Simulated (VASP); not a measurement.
A convergence study with VASP on CsBr (CsCl type): one setting is varied, all else stays as given below, so the limit is that of these other settings. The cell's lengths are 1 % over those of the tabulated start and one atom is moved, so it is off equilibrium.

```
CsBr
1.0
    4.33290     0.00000     0.00000
    0.00000     4.33290     0.00000
    0.00000     0.00000     4.33290
Cs Br
1 1
Direct
  0.00000   0.00000   0.00000
  0.51399   0.50000   0.50000
```

Computed with PBE GGA, VASP's PBE PAW potentials (set 64) (plane waves; VASP). The tightest run used: 1000 eV cut-off, 7×7×7 Γ-centred mesh, Gaussian smearing of 0.050 eV, potentials Cs_sv Br.

Gaps are read on the run's mesh, which can miss a band edge.

### Question
The settings run are ENCUT = 150; ENCUT = 200; ENCUT = 250; ENCUT = 300; ENCUT = 350; ENCUT = 400; ENCUT = 450; ENCUT = 500; ENCUT = 550; ENCUT = 600; ENCUT = 650; ENCUT = 700; ENCUT = 750; ENCUT = 800; ENCUT = 850; ENCUT = 1000. From which on does the energy per atom stay within 0.001 eV/atom of the tightest run?

### Answer
From ENCUT = 250 on: it is off by 0.0002 there and by no more than 0.001 in any finer run, while ENCUT = 200 is off by 0.0045.
```csv
setting,E (eV/atom),pressure (GPa),largest force (eV/Å),gap on the mesh (eV),plane waves,difference judged (eV/atom)
ENCUT = 150,-3.0031,-6.10,0.040,4.361,348,0.0052
ENCUT = 200,-3.0038,-0.52,0.046,4.388,528,0.0045
ENCUT = 250,-3.0085,0.46,0.045,4.399,742,0.0002
ENCUT = 300,-3.0086,0.55,0.045,4.399,970,0.0003
ENCUT = 350,-3.0082,0.55,0.045,4.399,1231,0.0001
ENCUT = 400,-3.0082,0.56,0.045,4.401,1489,0.0000
ENCUT = 450,-3.0084,0.57,0.045,4.401,1791,0.0001
ENCUT = 500,-3.0084,0.58,0.045,4.401,2103,0.0001
ENCUT = 550,-3.0084,0.59,0.045,4.401,2409,0.0001
ENCUT = 600,-3.0084,0.59,0.045,4.401,2729,0.0001
ENCUT = 650,-3.0084,0.59,0.045,4.401,3078,0.0001
ENCUT = 700,-3.0084,0.59,0.045,4.401,3455,0.0001
ENCUT = 750,-3.0084,0.59,0.045,4.401,3823,0.0001
ENCUT = 800,-3.0084,0.59,0.045,4.401,4198,0.0001
ENCUT = 850,-3.0083,0.59,0.045,4.401,4625,0.0001
ENCUT = 1000,-3.0083,0.59,0.045,4.401,5856,0.0000
```

Left out are rungs that failed or repeat a setting and relaxations that didn't move; long series are thinned to 24 rows.

The compound is CsBr in the CsCl type structure. The cell was not relaxed at this level, it is distorted from the ideal structure.
